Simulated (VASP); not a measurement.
# CaCuPdF6 (a cell with a defect) in VASP: single point with PBE+U

Aim: the single point of CaCuPdF6 (a cell with a defect) with PBE+U.

Everything below comes from runs of VASP 6.6.1. Logs are shortened: lines on timing, memory, paths and dates and some standing lists are left out, and cuts for length are marked.

### Step 1. The structure

The cell holds a defect, 9 atoms: a = 5.526 Å, b = 5.510 Å, c = 6.127 Å, α = 62.56°, β = 90.89°, γ = 61.65°.

The cell was built by a generator and needn't be a form met in nature.

### Step 2. Single point, PBE+U

Contents of INCAR:

```
PREC = Accurate
ENCUT = 520
EDIFF = 1E-6
ISMEAR = -1
SIGMA = 0.0668
LREAL = False
LASPH = True
NELM = 150
ALGO = Normal
ISIF = 2
LWAVE = False
LCHARG = True
LMAXMIX = 4
LDAU = True
LDAUTYPE = 2
LDAUL = -1 -1 2 2
LDAUU = 0 0 3.82 2.16
LDAUJ = 0 0 0 0
LDAUPRINT = 1
GGA = PE
LELF = True
LVHAR = True
NELECT = 74.0
NBANDS = 46
```

Contents of KPOINTS:

```
Automatic mesh
0
Gamma
  4 5 4
  0 0 0.5
```

Contents of POSCAR:

```
CaCuPdF6
1.0
    2.8351590000      4.7427610000      0.0013260000
   -2.8199660000      4.7339900000      0.0127820000
   -2.8357660000      1.5827020000      5.1956640000
Ca F Pd Cu
1 6 1 1
Direct
    0.5013490000      0.0060760000      0.4952210000
    0.2488660000      0.8390080000      0.7889670000
    0.8960500000      0.4795860000      0.7907710000
    0.6303530000      0.1153050000      0.7927970000
    0.7463390000      0.1682860000      0.2115440000
    0.0704330000      0.5506020000      0.2063430000
    0.3588570000      0.8962350000      0.2011590000
    0.0334420000      0.9706530000      0.0197430000
    0.7368830000      0.5075540000      0.1866540000
```

Potentials or basis: VASP PAW PBE potentials, release 64 (Ca_sv, F, Pd, Cu).

The run is started by

```bash
$ cat potpaw_PBE.64/Ca_sv/POTCAR potpaw_PBE.64/F/POTCAR potpaw_PBE.64/Pd/POTCAR potpaw_PBE.64/Cu/POTCAR > POTCAR
$ mpirun -np 1 vasp_std > vasp.out
```

OUTCAR:

```text
PREC = Accurate
   ENCUT = 520
   EDIFF = 1E-6
   ISMEAR = -1
   LREAL = False
   LASPH = True
   NELM = 150
   ISIF = 2
   GGA = PE
   NELECT = 74.0

 ion  position               nearest neighbor table
   1  0.501  0.006  0.495-   5 2.33   3 2.34   4 2.36   7 2.38   2 2.41   6 2.45
   2  0.249  0.839  0.789-   8 2.03   1 2.41
   3  0.896  0.480  0.791-   8 2.17   1 2.34
   4  0.630  0.115  0.793-   8 2.17   1 2.36
   5  0.746  0.168  0.212-   9 1.78   8 2.16   1 2.33
   6  0.070  0.551  0.206-   8 1.95   9 1.98   1 2.45
   7  0.359  0.896  0.201-   8 1.86   9 2.21   1 2.38
   8  0.033  0.971  0.020-   7 1.86   6 1.95   2 2.03   5 2.16   4 2.17   3 2.17
   9  0.737  0.508  0.187-   5 1.78   6 1.98   7 2.21

  LATTYP: Found a triclinic cell.
 ALAT       =     5.6551434054
 B/A-ratio  =     0.9743813279
 C/A-ratio  =     1.0808010771
 COS(alpha) =     0.0103985411
 COS(beta)  =     0.4599602475
 COS(gamma) =     0.5104363985

  Lattice vectors:

 A1 = (  -5.6551250000,  -0.0087710000,   0.0114560000)
 A2 = (  -2.8199660000,   4.7339900000,   0.0127820000)
 A3 = (  -2.8193590000,  -1.5914730000,  -5.1842080000)

Analysis of symmetry for initial positions (statically):
=====================================================================
 Subroutine PRICEL returns:
 Original cell was already a primitive cell.

 Routine SETGRP: Setting up the symmetry group for a
 triclinic supercell.

 Subroutine GETGRP returns: Found  1 space group operations
 (whereof  1 operations were pure point group operations)
 out of a pool of  2 trial point group operations.

The static configuration has the point symmetry C_1 .

Analysis of symmetry for dynamics (positions and initial velocities):
=====================================================================
 Subroutine PRICEL returns:
 Original cell was already a primitive cell.

 Routine SETGRP: Setting up the symmetry group for a
 triclinic supercell.

 Subroutine GETGRP returns: Found  1 space group operations
 (whereof  1 operations were pure point group operations)
 out of a pool of  2 trial point group operations.

The dynamic configuration has the point symmetry C_1 .

 Subroutine INISYM returns: Found  1 space group operations
 (whereof  1 operations are pure point group operations),
 and found     1 'primitive' translations

----------------------------------------------------------------------------------------

                                     Primitive cell

  volume of cell :     139.0058

  direct lattice vectors                    reciprocal lattice vectors
     2.835159000  4.742761000  0.001326000     0.176798273  0.105141984  0.064467237
    -2.819966000  4.733990000  0.012782000    -0.177256546  0.105997665 -0.129034673
    -2.835766000  1.582702000  5.195664000     0.000390953 -0.000287601  0.192769170

  length of vectors
     5.525568769  5.510266141  6.127106889     0.215565514  0.243526867  0.192769781

  position of ions in fractional coordinates (direct lattice)
     0.501349000  0.006076000  0.495221000
     0.248866000  0.839008000  0.788967000
     0.896050000  0.479586000  0.790771000
     0.630353000  0.115305000  0.792797000
     0.746339000  0.168286000  0.211544000
     0.070433000  0.550602000  0.206343000
     0.358857000  0.896235000  0.201159000
[... 127 lines left out ...]

atom =   8  type =  3  l = 2

 onsite density matrix

spin component  1

  0.8223 -0.2435  0.0035 -0.0848  0.1150
 -0.2435  0.6543  0.0082 -0.1142  0.1530
  0.0035  0.0082  0.9930  0.0012  0.0024
 -0.0848 -0.1142  0.0012  0.9956  0.0164
  0.1150  0.1530  0.0024  0.0164  0.9611

spin component  2

  0.8223 -0.2435  0.0035 -0.0848  0.1150
 -0.2435  0.6543  0.0082 -0.1142  0.1530
  0.0035  0.0082  0.9930  0.0012  0.0024
 -0.0848 -0.1142  0.0012  0.9956  0.0164
  0.1150  0.1530  0.0024  0.0164  0.9611

 occupancies and eigenvectors

  o =  0.3819  v = -0.5390 -0.7503  0.0124 -0.2224  0.3114  0.0000  0.0000  0.0000  0.0000  0.0000      0.0000  0.0000  0.0000  0.0000  0.0000  0.0000  0.0000  0.0000  0.0000  0.0000
  o =  0.3819  v =  0.0000  0.0000  0.0000  0.0000  0.0000 -0.5390 -0.7503  0.0124 -0.2224  0.3114      0.0000  0.0000  0.0000  0.0000  0.0000  0.0000  0.0000  0.0000  0.0000  0.0000
  o =  0.9898  v = -0.3160  0.2924 -0.7830  0.2541  0.3702  0.0000  0.0000  0.0000  0.0000  0.0000      0.0000  0.0000  0.0000  0.0000  0.0000  0.0000  0.0000  0.0000  0.0000  0.0000
  o =  0.9898  v =  0.0000  0.0000  0.0000  0.0000  0.0000 -0.3160  0.2924 -0.7830  0.2541  0.3702      0.0000  0.0000  0.0000  0.0000  0.0000  0.0000  0.0000  0.0000  0.0000  0.0000
  o =  0.9967  v =  0.7178 -0.5320 -0.4373  0.0927  0.0443  0.0000  0.0000  0.0000  0.0000  0.0000      0.0000  0.0000  0.0000  0.0000  0.0000  0.0000  0.0000  0.0000  0.0000  0.0000
  o =  0.9967  v =  0.0000  0.0000  0.0000  0.0000  0.0000  0.7178 -0.5320 -0.4373  0.0927  0.0443      0.0000  0.0000  0.0000  0.0000  0.0000  0.0000  0.0000  0.0000  0.0000  0.0000
  o =  0.9988  v =  0.0000  0.0000  0.0000  0.0000  0.0000 -0.1298  0.0221 -0.4383 -0.6434 -0.6137      0.0000  0.0000  0.0000  0.0000  0.0000  0.0000  0.0000  0.0000  0.0000  0.0000
  o =  0.9988  v = -0.1298  0.0221 -0.4383 -0.6434 -0.6137  0.0000  0.0000  0.0000  0.0000  0.0000      0.0000  0.0000  0.0000  0.0000  0.0000  0.0000  0.0000  0.0000  0.0000  0.0000
  o =  1.0590  v =  0.0000  0.0000  0.0000  0.0000  0.0000  0.2785  0.2610  0.0584 -0.6807  0.6225      0.0000  0.0000  0.0000  0.0000  0.0000  0.0000  0.0000  0.0000  0.0000  0.0000
  o =  1.0590  v =  0.2785  0.2610  0.0584 -0.6807  0.6225  0.0000  0.0000  0.0000  0.0000  0.0000      0.0000  0.0000  0.0000  0.0000  0.0000  0.0000  0.0000  0.0000  0.0000  0.0000

atom =   9  type =  4  l = 2

 onsite density matrix

spin component  1

  0.9412  0.0007 -0.0085 -0.0019 -0.0073
  0.0007  0.9605 -0.0007 -0.0028 -0.0031
 -0.0085 -0.0007  0.9345  0.0035 -0.0112
 -0.0019 -0.0028  0.0035  0.9566 -0.0013
 -0.0073 -0.0031 -0.0112 -0.0013  0.9625

spin component  2

  0.9412  0.0007 -0.0085 -0.0019 -0.0073
  0.0007  0.9605 -0.0007 -0.0028 -0.0031
 -0.0085 -0.0007  0.9345  0.0035 -0.0112
 -0.0019 -0.0028  0.0035  0.9566 -0.0013
 -0.0073 -0.0031 -0.0112 -0.0013  0.9625

 occupancies and eigenvectors

  o =  0.9240  v = -0.5220 -0.0308 -0.7859  0.0372 -0.3280  0.0000  0.0000  0.0000  0.0000  0.0000      0.0000  0.0000  0.0000  0.0000  0.0000  0.0000  0.0000  0.0000  0.0000  0.0000
  o =  0.9240  v =  0.0000  0.0000  0.0000  0.0000  0.0000 -0.5220 -0.0308 -0.7859  0.0372 -0.3280      0.0000  0.0000  0.0000  0.0000  0.0000  0.0000  0.0000  0.0000  0.0000  0.0000
  o =  0.9458  v =  0.7944 -0.0005 -0.5212  0.3113  0.0198  0.0000  0.0000  0.0000  0.0000  0.0000      0.0000  0.0000  0.0000  0.0000  0.0000  0.0000  0.0000  0.0000  0.0000  0.0000
  o =  0.9458  v =  0.0000  0.0000  0.0000  0.0000  0.0000  0.7944 -0.0005 -0.5212  0.3113  0.0198      0.0000  0.0000  0.0000  0.0000  0.0000  0.0000  0.0000  0.0000  0.0000  0.0000
  o =  0.9551  v =  0.0000  0.0000  0.0000  0.0000  0.0000 -0.2477  0.5613  0.0780  0.7484  0.2397      0.0000  0.0000  0.0000  0.0000  0.0000  0.0000  0.0000  0.0000  0.0000  0.0000
  o =  0.9551  v = -0.2477  0.5613  0.0780  0.7484  0.2397  0.0000  0.0000  0.0000  0.0000  0.0000      0.0000  0.0000  0.0000  0.0000  0.0000  0.0000  0.0000  0.0000  0.0000  0.0000
  o =  0.9621  v = -0.0932 -0.7616  0.1979  0.5801 -0.1887  0.0000  0.0000  0.0000  0.0000  0.0000      0.0000  0.0000  0.0000  0.0000  0.0000  0.0000  0.0000  0.0000  0.0000  0.0000
  o =  0.9621  v =  0.0000  0.0000  0.0000  0.0000  0.0000 -0.0932 -0.7616  0.1979  0.5801 -0.1887      0.0000  0.0000  0.0000  0.0000  0.0000  0.0000  0.0000  0.0000  0.0000  0.0000
  o =  0.9682  v =  0.0000  0.0000  0.0000  0.0000  0.0000 -0.1624 -0.3226 -0.2559 -0.0714  0.8939      0.0000  0.0000  0.0000  0.0000  0.0000  0.0000  0.0000  0.0000  0.0000  0.0000
  o =  0.9682  v = -0.1624 -0.3226 -0.2559 -0.0714  0.8939  0.0000  0.0000  0.0000  0.0000  0.0000      0.0000  0.0000  0.0000  0.0000  0.0000  0.0000  0.0000  0.0000  0.0000  0.0000

 number of electron      74.0000004 magnetization

 Free energy of the ion-electron system (eV)
  ---------------------------------------------------
  ext. energy  EPLUGINS =         0.00000000
  ---------------------------------------------------
  free energy    TOTEN  =       -34.95962214 eV

  energy without entropy =      -34.95214612  energy(sigma->0) =      -34.95588413

 E-fermi :   2.0632     XC(G=0):  -9.0923

 val. band max:        1.7867581919   @ k =   0.0000   0.0000   0.3750
 cond. band min:       2.3172745707   @ k =   0.5000  -0.0000   0.3750
 fundamental gap:      0.5305163787
 Fermi energy:         2.0632134375

 k-point     1 :      -0.0000    0.0000    0.1250
  band No.  band energies     occupation
      1     -39.1098      2.00000
      2     -23.1711      2.00000
      3     -22.5027      2.00000
      4     -22.4106      2.00000
      5     -21.2206      2.00000
      6     -20.7859      2.00000
[... 1165 lines left out ...]
     45       7.8095      0.00000
     46       8.5818      0.00000

 [... further k-points ...]

------------------------ aborting loop because EDIFF is reached ----------------------------------------

  FORCE on cell =-STRESS in cart. coord.  units (eV):
  Direction    XX          YY          ZZ          XY          YZ          ZX
  --------------------------------------------------------------------------------------
  -------------------------------------------------------------------------------------
  Total       14.1275382     13.9144714      7.9010326     -3.9059371     -2.4099633     -2.8378408
  in kB      162.8336085    160.3778061     91.0670798    -45.0197215    -27.7771696    -32.7088734
  external PRESSURE =     138.0928314 kB  Pullay stress =       0.0000000 kB

 VOLUME and BASIS-vectors are now :
 -----------------------------------------------------------------------------
  energy-cutoff  :      520.00
  volume of cell :      139.01
      direct lattice vectors                 reciprocal lattice vectors
     2.835159000  4.742761000  0.001326000     0.176798273  0.105141984  0.064467237
    -2.819966000  4.733990000  0.012782000    -0.177256546  0.105997665 -0.129034673
    -2.835766000  1.582702000  5.195664000     0.000390953 -0.000287601  0.192769170

 POSITION                                       TOTAL-FORCE (eV/Angst)
 -----------------------------------------------------------------------------------
     -0.00006      3.19033      2.57374        -0.090791     -0.147619      1.070437
     -3.89773      6.40087      4.11026         2.663390      0.784250     -2.443212
     -1.05441      7.77166      4.11590        -0.776365      0.345460     -1.006518
     -0.78619      4.79023      4.12142         0.842642      0.423399      0.048200
      1.04154      4.67118      1.10225        -0.882847     -2.190402      1.716493
     -1.93813      3.26717      1.07922         1.697397     -2.069325      2.595754
     -2.08038      6.26312      1.05709         1.032739      1.780971      1.796397
     -2.69838      4.78492      0.11503        -3.603809     -0.529724     -3.277295
      0.12859      6.19303      0.97726        -0.882356      1.602991     -0.500256
 -----------------------------------------------------------------------------------
    total drift:                               -0.001030      0.001600     -0.001393

  FREE ENERGIE OF THE ION-ELECTRON SYSTEM (eV)
  ---------------------------------------------------
  free  energy   TOTEN  =       -34.9596221421 eV

  energy  without entropy=      -34.9521461206  energy(sigma->0) =      -34.95588413
```

Wall time 3.1 min (1 thread of Intel Xeon 6975P-C (Granite Rapids), shared host); peak memory 0.43 GiB.

What came out:

```yaml
Free_energy: -34.9596 eV
Largest_force: 4.900 eV/Å
Band_gap_on_the_k_mesh: 0.53 eV, indirect (least direct gap 0.63 eV)
```

Forces on the atoms (eV/Å):
```
Ca  -0.091 -0.148  1.070
F    2.663  0.784 -2.443
F   -0.776  0.345 -1.007
F    0.843  0.423  0.048
F   -0.883 -2.190  1.716
F    1.697 -2.069  2.596
F    1.033  1.781  1.796
Pd  -3.604 -0.530 -3.277
Cu  -0.882  1.603 -0.500
```

Levels at points of the mesh, in eV from the valence-band top:
```
           k point  band 35  band 36  band 37  band 38  band 39  band 40
(0.00, 0.00, 0.12)    -0.93    -0.90    -0.10     0.68     1.66     4.42
```

Eigenvalues of the final occupation matrices:
| site | spin | trace | eigenvalues |
| --- | --- | --- | --- |
| site 8 d | 1 | 4.43 | 0.38 0.99 1.00 1.00 1.06 |
| site 8 d | 2 | 4.43 | 0.38 0.99 1.00 1.00 1.06 |
| site 9 d | 1 | 4.76 | 0.92 0.95 0.96 0.96 0.97 |
| site 9 d | 2 | 4.76 | 0.92 0.95 0.96 0.96 0.97 |

Caveat: the cell carries a net charge on a neutralising background, which shifts energy and pressure; the cell is charged against a uniform background, so pressure and absolute levels hang on convention.
